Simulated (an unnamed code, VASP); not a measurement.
# Cross-check of ZrSeS (1T-ZrSSe 3 layers, AA) between VASP and the unnamed code

Wanted: the spread between two codes on one cell, functional and k mesh. The cell is taken from a series of runs on this material, whose earlier steps may have relaxed, scaled, displaced or heated it; both programs get it as it stands.

Program: the unnamed code. Level of theory: plane waves, with VASP 6.6.1 beside it; PBE with D3(BJ). Results are calculated unless marked as measured.

### Step 1. Starting point

The cell holds 9 atoms: 3 Se, 3 Zr and 3 S. Its edges and angles: a = 3.691 Å, b = 3.691 Å, c = 32.858 Å, α = 90.0°, β = 90.0°, γ = 120.0°. Vacuum lies along c.

### Step 2. The unnamed code: single point, PBE with D3(BJ)

The unnamed code runs on its default PAW (the set named soft_2) files.

With cell and atoms fixed, the geometry can't cause a difference; cores, projectors, grids and the points listed under the comparison can.

input.yaml reads:

```yaml
crystal:
  lattice:
    - [3.6906051496, 0.0, 0.0]
    - [-1.8453025748, 3.1961578149, 0.0]
    - [0.0, 0.0, 32.8583572882]
  atoms:
    - { symbol: Se, position: [0.6666666667, 0.3333333333, 0.2739029198] }
    - { symbol: Zr, position: [0.0, 0.0, 0.3241562747] }
    - { symbol: S, position: [0.3333333333, 0.6666666667, 0.3668974427] }
    - { symbol: Se, position: [0.6666666667, 0.3333333333, 0.4536025004] }
    - { symbol: Zr, position: [0.0, 0.0, 0.5036825273] }
    - { symbol: S, position: [0.3333333333, 0.6666666667, 0.5464503351] }
    - { symbol: Se, position: [0.6666666667, 0.3333333333, 0.6331466321] }
    - { symbol: Zr, position: [0.0, 0.0, 0.6832707271] }
    - { symbol: S, position: [0.3333333333, 0.6666666667, 0.7260970802] }
kpoints:
  mp_grid: { grid: [12, 12, 1] }
  band_path:
    path: [[0, 0, 0], [0.5, 0, 0], [0.33333333, 0.33333333, 0], [0, 0, 0]]
    npoints: 16
hamiltonian:
  xc: pbe
  dispersion: d3bj
scf:
  occupations: { method: fermi_dirac, width: 0.02585 }
  convergence: { dr2_threshold: 1.0e-10 }
efield:
  axis: 3
  dipole_correction: true
  ramp_position: 0.97
  ramp_width: 0.06
  amplitude: 0
output:
  dos: { projected: true, e_range: [-6, 5] }
  write_potential: true
  write_density: true
  volumetric_format: npy
  elf: true
```

Run with:

```console
$ dft run input.yaml --threads 4 --pin off --max-ram 8192MiB --backend cpu --events-out ev --progress --plain --runs-dir out
```

Numbers of over 12 decimals in the logs are rounded to 6 here.

What it wrote:

```text
Engine: dft, x86_64-unknown-linux-gnu
Pseudopotentials: kind: paw
Pseudopotential: Se, paw, valence charge 16, recommended cutoff 420 eV (normal), Se.paw
Pseudopotential: Zr, paw, valence charge 12, recommended cutoff 420 eV (normal), Zr.paw
Pseudopotential: S, paw, valence charge 6, recommended cutoff 420 eV (normal), S.paw
Functional definition: PBE
  parameter kappa = 0.804
  parameter beta = 0.066725
  exchange = pbe_x(kappa = kappa, mu = beta*pi^2/3)
  correlation = pbe_c(beta = beta)
Crystal: 9 atoms, lattice volume = 387.589 Å³
Basis set: ecut = 420 eV, 7573 PW (Γ)
Bands: 62, of which v1, the nominal top of the filled ones, is band 51 counted from 1 (50 counted from 0)
Symmetry: 6 space group operations
Space group: P3m1 (ITA 156), of the structure as read, at distance tolerance 7.3e-5 Å
k-points: 19 of 144 (time reversal used)
Non-local potential: Se, projectors of the file, l = 0: 2, l = 1: 2, l = 2: 3, l = 3: 1
Non-local potential: Zr, projectors of the file, l = 0: 3, l = 1: 2, l = 2: 2, l = 3: 2
Non-local potential: S, projectors of the file, l = 0: 2, l = 1: 2, l = 2: 2
PAW form: soft (Blöchl's): semilocal exchange-correlation on the pseudo side does not see the compensation charge
PAW one-centre angular grid: Se, 590 points (default); XC on 64 Gauss nodes
PAW one-centre angular grid: Zr, 590 points (default); XC on 64 Gauss nodes
PAW one-centre angular grid: S, 110 points (default); XC on 64 Gauss nodes
Initial density: superposition of atomic densities (neutral atoms: chi_scale 0, normalization atom), corrected by the library's trained network
Initial wavefunctions: pseudopotential atomic-orbital guess
Functional: x = pbe(κ = 0.804, μ = 0.219515), c = pbe(β = 0.066725)
SCF iter   1: F=—  HF=-31681.012999 eV  |F-HF|=—  |Δ(HF+E_count)|=         —  Δρ=1.27e-3  dr2=3.79e-2  ethr=1.77e-3  p=0.010 e·Å  D=4.65e-3 V/Å  ΔV_dip=-0.15 eV  dr2_dipole=2.14e-5  V_vac-E_F(+/−)=5.31/5.46 eV  ⟨swp⟩=6.6  Hψ=4403  notcnv=0  defer=2
efield: sawtooth ramp at fractional position 0.9700 (set: `efield.ramp_position`, or a place that a band, a saddle search or an elastic batch's reference lends), width 0.0600; the density the first Hamiltonian is built on has a dipole p = 0.010 e·Å; the dipole correction subtracts the counter field D = 4.65e-3 V/Å, which shifts the + side's vacuum level by -0.15 eV against the − side's; the planar-averaged density in the ramp window peaks in size at 1.1e-5 e/Å³
preconditioner: auto → Resta (q_TF=auto, 2.184 Å⁻¹)  ε∞=4.0  [insulator: Δε(μ)=0.399 eV  Ē_g=7.504 eV  σ=0.026 eV  W_gap=1.00  n_scr=76 (ndim 8)  ℏωp=13.1 eV  f_vac=0.457  D(μ)=0.00/eV (n_scr^D=0)  ε∞_Penn≈4.0  vacuum switching on, ρ_ref=4.1e-3 e/Å³]
SCF iter   2: F=—  HF=-31681.008009 eV  |F-HF|=—  |Δ(HF+E_count)|=   4.99e-3  Δρ=8.12e-4  dr2=8.51e-3  ethr=3.72e-5  p=0.011 e·Å  D=5.05e-3 V/Å  ΔV_dip=-0.17 eV  dr2_dipole=4.94e-4  V_vac-E_F(+/−)=5.41/5.57 eV  ⟨swp⟩=2.8  Hψ=2278  notcnv=0  defer=38
SCF iter   3: F=—  HF=-31681.007515 eV  |F-HF|=—  |Δ(HF+E_count)|=   4.94e-4  Δρ=4.20e-4  dr2=9.77e-4  ethr=8.35e-6  p=0.007 e·Å  D=3.07e-3 V/Å  ΔV_dip=-0.10 eV  dr2_dipole=2.64e-5  V_vac-E_F(+/−)=5.42/5.52 eV  ⟨swp⟩=2.0  Hψ=1389  notcnv=0  defer=38
SCF iter   4: F=—  HF=-31681.008077 eV  |F-HF|=—  |Δ(HF+E_count)|=   5.62e-4  Δρ=1.18e-4  dr2=1.12e-4  ethr=9.58e-7  p=0.003 e·Å  D=1.60e-3 V/Å  ΔV_dip=-0.05 eV  dr2_dipole=7.11e-6  V_vac-E_F(+/−)=5.47/5.52 eV  ⟨swp⟩=2.1  Hψ=1510  notcnv=0  defer=38
SCF iter   5: F=—  HF=-31681.008106 eV  |F-HF|=—  |Δ(HF+E_count)|=   2.85e-5  Δρ=4.57e-5  dr2=3.51e-5  ethr=1.10e-7  p=0.002 e·Å  D=1.01e-3 V/Å  ΔV_dip=-0.03 eV  dr2_dipole=6.96e-7  V_vac-E_F(+/−)=5.49/5.52 eV  ⟨swp⟩=2.1  Hψ=1610  notcnv=0  defer=38
SCF iter   6: F=—  HF=-31681.008100 eV  |F-HF|=—  |Δ(HF+E_count)|=   5.17e-6  Δρ=2.23e-5  dr2=6.48e-6  ethr=3.45e-8  p=0.002 e·Å  D=1.03e-3 V/Å  ΔV_dip=-0.03 eV  dr2_dipole=1.29e-6  V_vac-E_F(+/−)=5.49/5.53 eV  ⟨swp⟩=2.0  Hψ=1459  notcnv=0  defer=38
SCF iter   7: F=—  HF=-31681.008091 eV  |F-HF|=—  |Δ(HF+E_count)|=   9.62e-6  Δρ=1.07e-5  dr2=1.29e-6  ethr=6.35e-9  p=0.002 e·Å  D=8.78e-4 V/Å  ΔV_dip=-0.03 eV  dr2_dipole=2.23e-7  V_vac-E_F(+/−)=5.50/5.53 eV  ⟨swp⟩=2.2  Hψ=1492  notcnv=0  defer=38
SCF iter   8: F=—  HF=-31681.008091 eV  |F-HF|=—  |Δ(HF+E_count)|=   1.60e-7  Δρ=4.51e-6  dr2=1.81e-7  ethr=1.26e-9  p=0.002 e·Å  D=9.13e-4 V/Å  ΔV_dip=-0.03 eV  dr2_dipole=1.40e-8  V_vac-E_F(+/−)=5.50/5.53 eV  ⟨swp⟩=2.0  Hψ=1491  notcnv=0  defer=38
SCF iter   9: F=—  HF=-31681.008091 eV  |F-HF|=—  |Δ(HF+E_count)|=   9.54e-8  Δρ=2.72e-6  dr2=1.54e-7  ethr=1.78e-10  p=0.002 e·Å  D=8.82e-4 V/Å  ΔV_dip=-0.03 eV  dr2_dipole=4.44e-8  V_vac-E_F(+/−)=5.50/5.53 eV  ⟨swp⟩=2.3  Hψ=1561  notcnv=0  defer=38
SCF iter  10: F=—  HF=-31681.008091 eV  |F-HF|=—  |Δ(HF+E_count)|=   1.54e-8  Δρ=8.50e-7  dr2=4.09e-9  ethr=1.51e-10  p=0.002 e·Å  D=8.95e-4 V/Å  ΔV_dip=-0.03 eV  dr2_dipole=1.13e-10  V_vac-E_F(+/−)=5.50/5.53 eV  ⟨swp⟩=2.0  Hψ=1357  notcnv=0  defer=38
SCF iter  11: F=—  HF=-31681.008091 eV  |F-HF|=—  |Δ(HF+E_count)|=   3.17e-9  Δρ=2.69e-7  dr2=5.67e-10  ethr=4.01e-12  p=0.002 e·Å  D=8.95e-4 V/Å  ΔV_dip=-0.03 eV  dr2_dipole=7.03e-12  V_vac-E_F(+/−)=5.50/5.53 eV  ⟨swp⟩=2.0  Hψ=1594  notcnv=0  defer=38
SCF iter  12: F=—  HF=-31681.008091 eV  |F-HF|=—  |Δ(HF+E_count)|=  1.78e-10  Δρ=1.40e-7  dr2=4.48e-10  ethr=1.00e-12  p=0.002 e·Å  D=8.95e-4 V/Å  ΔV_dip=-0.03 eV  dr2_dipole=1.97e-12  V_vac-E_F(+/−)=5.50/5.53 eV  ⟨swp⟩=11.2  Hψ=3559  notcnv=0
SCF iter  13: F=-31681.008091 eV  HF=-31681.008091 eV  |F-HF|=1.46e-11  |Δ(HF+E_count)|=  3.27e-11  Δρ=5.51e-8  dr2=3.54e-11  ethr=1.00e-12  p=0.002 e·Å  D=8.96e-4 V/Å  ΔV_dip=-0.03 eV  dr2_dipole=2.93e-12  V_vac-E_F(+/−)=5.50/5.53 eV  ⟨swp⟩=1.7  Hψ=2652  notcnv=0
SCF 1 converged in 13 iterations: F = -31681.008091 eV  dr2 = 3.54e-11
  greatest PAW one-centre occupation: 1.000 electrons in one spin orbital (limit 2), on the Se atom at site 3 (counted from 0), in its partial waves of l = 2
NSCF: frozen V_eff on 49 k-points
efield: sawtooth ramp at fractional position 0.9700 (kept from the solve that this one continues, or follows in the run), width 0.0600; the density the first Hamiltonian is built on has a dipole p = 0.002 e·Å; the dipole correction subtracts the counter field D = 8.96e-4 V/Å, which shifts the + side's vacuum level by -0.03 eV against the − side's; the planar-averaged density in the ramp window peaks in size at 1.9e-6 e/Å³
WARN: The output density's exchange-correlation potential varies sharply where the density is thin. Do not read a vacuum level from v_tot or v_xc, or from such a field of the output density. On a cell that repeats whose density bears no net charge and no dipole along the vacuum's axis use v_es (v_loc + v_h of the components); under efield.dipole_correction with no amplitude use v_es + v_field, which holds any externa [...]
SCF converged after 13 iterations
Free energy (F): -31681.008091 eV
Harris-Foulkes:  -31681.008091 eV  (|F-HF|=1.46e-11)
Internal energy: -31681.008089 eV  (E = F + TS)
E sigma→0 (E₀):  -31681.008090 eV
Entropy (-TS):   -0.000002 eV (-0.000 meV/atom)
Fermi energy:    2.261171 eV
Dipole field:    D = 0.000894 V/Å  (p = 0.001915 e·Å, saw-weighted, corrected)
Work function:   Φ+ = 5.4998 eV   Φ− = 5.5292 eV
Levels:          The Fermi level and band energies are counted from a zero that moves with the ramp; work functions are not
--- Per-component energies (eV) ---
  E_band       = -2220.508207
  E_kinetic    = 1677.394537
  E_local      = -109827.593526  (includes V_loc(G=0)·N_el)
  E_nonlocal   = -1468.874681
  E_hartree    = 54063.758182
  E_xc         = -1092.870089
  E_vxc        = -1134.484017  (∫ρ·V_xc dr)
  E_paw        = -16393.817393  (= ΣΔE_a)
  E_vpaw       = 405.498337  (= ΣTr[D̂ρ^β])
  E_aug_tail   = -0.001683  (compensation charges beyond the density's cutoff)
  E_efield     = 0.000001  (sawtooth field / dipole correction)
  E_vefield    = 0.036998  (∫n·V_field dr)
  E_ewald      = 41364.056183
  E_disp       = -3.059620  (pairwise vdW)
  E_smearing   = -0.000002  (= −TS)
  E_closure    = 0.000000  (closes the sum)
  Σ components = -31681.008091   (vs F -31681.008091, Δ=0.00e0)
--- Band table (eV; the first three rows and the last of 19) ---
  k-point 0: bands = [... 47 lower, 1.9624, 1.9624, 2.0277, 2.0277, 3.2072, 3.2072, 3.2301, 3.2301, ... 7 higher]
  k-point 1: bands = [... 47 lower, 1.6155, 1.7115, 1.7243, 1.7972, 3.2736, 3.3034, 3.3209, 3.4792, ... 7 higher]
  k-point 2: bands = [... 47 lower, 1.2547, 1.3359, 1.4155, 1.6331, 3.1820, 3.1936, 3.2107, 3.9680, ... 7 higher]
  k-point 18: bands = [... 47 lower, -0.0788, -0.0331, -0.0198, 0.2080, 3.9953, 4.0236, 4.0393, 4.3370, ... 7 higher]
```

Run time: 53 s. Hardware: 4 threads of Intel Xeon at 2.50GHz (Skylake/Cascade Lake), shared host; peak memory 1.4 GiB.

Reading the cycles: dr2 is the Hartree energy of the density residual (eV), the measure of convergence; HF is the Harris–Foulkes estimate of the energy, which meets the free energy F at convergence.

### Step 3. VASP: single point, PBE with D3(BJ)

The same cell, functional, mesh and smearing now go to VASP, with its own data sets.

Lines of VASP's logs that name or quote its potential files are left out.

INCAR reads:

```
SYSTEM = ZrSeS
PREC = Accurate
ENCUT = 400
EDIFF = 1E-06
NELM = 120
ISMEAR = -1
SIGMA = 0.02585
LREAL = .FALSE.
ALGO = Normal
GGA = PE
IVDW = 12
NBANDS = 45
LASPH = .TRUE.
LORBIT = 11
LWAVE = .FALSE.
LCHARG = .FALSE.
ISIF = 2
LDIPOL = .TRUE.
IDIPOL = 3
DIPOL = 0.5 0.5 0.501
LVHAR = .TRUE.
GGA_COMPAT = .FALSE.
EFERMI = MIDGAP
NELMDL = -8
KPAR = 2
```

POSCAR reads:

```
ZrSeS
1.0
    3.6906051496      0.0000000000      0.0000000000
   -1.8453025748      3.1961578149      0.0000000000
    0.0000000000      0.0000000000     32.8583572882
Se Zr S
3 3 3
Direct
    0.6666666667      0.3333333333      0.2739029198
    0.6666666667      0.3333333333      0.4536025004
    0.6666666667      0.3333333333      0.6331466321
    0.0000000000      1.0000000000      0.3241562747
    0.0000000000      1.0000000000      0.5036825273
    0.0000000000      1.0000000000      0.6832707271
    0.3333333334      0.6666666666      0.3668974427
    0.3333333334      0.6666666666      0.5464503351
    0.3333333334      0.6666666666      0.7260970802
```

KPOINTS reads:

```
Automatic mesh
0
Gamma
12 12 1
0 0 0
```

Potentials, in the order of the species: Se, Zr_sv and S (PBE family, release 64).

Run with:

```console
$ mpirun -np 2 vasp_std
```

What it wrote:

```text
[banner, memory and clock lines left out]
running    2 mpi-ranks, on    1 nodes
 distrk:  each k-point on    1 cores,    2 groups
 distr:  one band on    1 cores,    1 groups

 POSCAR found type information on POSCAR SeZrS
 POSCAR found :  3 types and       9 ions
 LDA part: xc-table for (Slater+PW92), standard interpolation
 POSCAR, INCAR and KPOINTS ok, starting setup
 FFT: planning ... GRIDC
 FFT: planning ... GRID_SOFT
 FFT: planning ... GRID
 WAVECAR not read
 entering main loop
       N       E                     dE             d eps       ncg     rms          rms(c)
DAV:   1     0.574351343080E+03    0.57435E+03   -0.29536E+04  1966   0.111E+03
DAV:   2    -0.429886117110E+01   -0.57865E+03   -0.56771E+03  2197   0.311E+02
DAV:   3    -0.619417295425E+02   -0.57643E+02   -0.56887E+02  2332   0.844E+01
DAV:   4    -0.666953409811E+02   -0.47536E+01   -0.47408E+01  3004   0.219E+01
DAV:   5    -0.668229957862E+02   -0.12765E+00   -0.12763E+00  2469   0.334E+00
DAV:   6    -0.668275493443E+02   -0.45536E-02   -0.45533E-02  2716   0.628E-01
DAV:   7    -0.668277338927E+02   -0.18455E-03   -0.18455E-03  2629   0.113E-01
DAV:   8    -0.668277401356E+02   -0.62429E-05   -0.62430E-05  2644   0.218E-02    0.258E+01
DAV:   9    -0.615458251050E+02    0.52819E+01   -0.20381E+01  1870   0.165E+01    0.121E+01
DAV:  10    -0.613904047798E+02    0.15542E+00   -0.26046E+00  2373   0.598E+00    0.430E+00
DAV:  11    -0.614185267350E+02   -0.28122E-01   -0.42972E-01  2162   0.288E+00    0.184E+00
DAV:  12    -0.614208298003E+02   -0.23031E-02   -0.81691E-02  2117   0.138E+00    0.723E-01
DAV:  13    -0.614202894873E+02    0.54031E-03   -0.14536E-02  2524   0.475E-01    0.420E-01
DAV:  14    -0.614199262950E+02    0.36319E-03   -0.26243E-03  2141   0.337E-01    0.137E-01
[...]
DAV:  21    -0.614202173763E+02   -0.13344E-03   -0.19640E-05  1662   0.117E-02    0.565E-03
DAV:  22    -0.614202487559E+02   -0.31380E-04   -0.32171E-06  1600   0.551E-03    0.600E-03
DAV:  23    -0.614202667349E+02   -0.17979E-04   -0.36105E-07   958   0.253E-03    0.281E-03
DAV:  24    -0.614202985206E+02   -0.31786E-04   -0.12661E-06  1213   0.383E-03    0.270E-03
DAV:  25    -0.614203026186E+02   -0.40980E-05   -0.28879E-07  1013   0.175E-03    0.235E-03
DAV:  26    -0.614203036224E+02   -0.10038E-05   -0.55786E-08   855   0.103E-03    0.122E-03
DAV:  27    -0.614203102715E+02   -0.66490E-05   -0.32044E-07  1042   0.186E-03    0.152E-03
DAV:  28    -0.614203102568E+02    0.14667E-07   -0.91664E-08   945   0.115E-03
   1 F= -.64479459E+02 E0= -.64479458E+02  d E =-.218712E-05
```

(Continued in part 2 of 2.)

[Lines on the potential files, build, host, timing and source positions are cut from VASP's logs without a mark.]

[Logs are printed without paths, hosts, clocks, repeated set-up lines and the standing remarks that a program may print on its own settings, such as how far it seeks lower states.]

[Hosts, paths, dates, database ids (printed as entryN), source tags and the programs' standing remarks are cut or masked in the printed files.]

[VASP runs that did not converge can be left out without a line of their own.]
